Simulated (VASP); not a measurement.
A convergence study with VASP on Mg₃Sb₂ (atoms displaced from the space group 164 structure): a few settings are varied, all else stays as given below, so the limit is that of these other settings. The cell's lengths are 1 % over those of the tabulated start and one atom is moved, so it is off equilibrium.

```xyz
5
Lattice="2.3028 -3.9886 0.0000 2.3028 3.9886 0.0000 0.0000 0.0000 7.3023" Properties=species:S:1:pos:R:3 pbc="T T T"
Mg     0.0000     0.0000     0.0000
Mg     2.3028     1.3295     4.6297
Mg     2.3028    -1.3295     2.6726
Sb     2.3028     1.3295     1.6649
Sb     2.3634    -1.3295     5.6374
```

These are PBE GGA, VASP's PBE PAW potentials (set 64) (plane waves; VASP) values and carry that method's errors. The last row used: LREAL = Auto, 600 eV cut-off, 4×4×3 Γ-centred mesh, Gaussian smearing of 0.050 eV, potentials Mg Sb.

```json
[
 {"setting": "ENCUT = 300, LREAL = .FALSE., PREC = Normal", "E (eV/atom)": "-2.8987", "pressure (GPa)": "-0.14", "largest force (eV/Å)": "0.235", "plane waves": "1598"},
 {"setting": "ENCUT = 400, LREAL = .FALSE., PREC = Normal", "E (eV/atom)": "-2.8990", "pressure (GPa)": "-0.14", "largest force (eV/Å)": "0.235", "plane waves": "2450"},
 {"setting": "ENCUT = 500, LREAL = .FALSE., PREC = Normal", "E (eV/atom)": "-2.8990", "pressure (GPa)": "-0.13", "largest force (eV/Å)": "0.235", "plane waves": "3434"},
 {"setting": "ENCUT = 600, LREAL = .FALSE., PREC = Normal", "E (eV/atom)": "-2.8991", "pressure (GPa)": "-0.14", "largest force (eV/Å)": "0.234", "plane waves": "4506"},
 {"setting": "ENCUT = 500, LREAL = .FALSE., PREC = Accurate", "E (eV/atom)": "-2.8990", "pressure (GPa)": "-0.13", "largest force (eV/Å)": "0.235", "plane waves": "3434"},
 {"setting": "ENCUT = 600, LREAL = .FALSE., PREC = Accurate", "E (eV/atom)": "-2.8991", "pressure (GPa)": "-0.14", "largest force (eV/Å)": "0.234", "plane waves": "4506"},
 {"setting": "ENCUT = 300, LREAL = Auto, PREC = Normal", "E (eV/atom)": "-2.8988", "pressure (GPa)": "-0.12", "largest force (eV/Å)": "0.226", "plane waves": "1598"},
 {"setting": "ENCUT = 400, LREAL = Auto, PREC = Normal", "E (eV/atom)": "-2.8989", "pressure (GPa)": "-0.17", "largest force (eV/Å)": "0.218", "plane waves": "2450"},
 {"setting": "ENCUT = 500, LREAL = Auto, PREC = Normal", "E (eV/atom)": "-2.8995", "pressure (GPa)": "-0.13", "largest force (eV/Å)": "0.236", "plane waves": "3434"},
 {"setting": "ENCUT = 600, LREAL = Auto, PREC = Normal", "E (eV/atom)": "-2.8992", "pressure (GPa)": "-0.13", "largest force (eV/Å)": "0.226", "plane waves": "4506"},
 {"setting": "ENCUT = 300, LREAL = Auto, PREC = Accurate", "E (eV/atom)": "-2.8991", "pressure (GPa)": "-0.14", "largest force (eV/Å)": "0.236", "plane waves": "1598"},
 {"setting": "ENCUT = 400, LREAL = Auto, PREC = Accurate", "E (eV/atom)": "-2.8992", "pressure (GPa)": "-0.14", "largest force (eV/Å)": "___", "plane waves": "2450"},
 {"setting": "ENCUT = 500, LREAL = Auto, PREC = Accurate", "E (eV/atom)": "-2.8993", "pressure (GPa)": "-0.13", "largest force (eV/Å)": "0.236", "plane waves": "3434"},
 {"setting": "ENCUT = 600, LREAL = Auto, PREC = Accurate", "E (eV/atom)": "-2.8993", "pressure (GPa)": "-0.13", "largest force (eV/Å)": "0.236", "plane waves": "4506"}
]
```

Fill in the missing entry.

- ENCUT = 400, LREAL = Auto, PREC = Accurate, largest force (eV/Å): 0.237

Left out are rungs that failed or repeat a setting and relaxations that didn't move; long series are thinned to 24 rows.

The compound is Mg3Sb2 in the a-la2o3 structure. The cell was not relaxed at this level, it is distorted from the ideal structure.
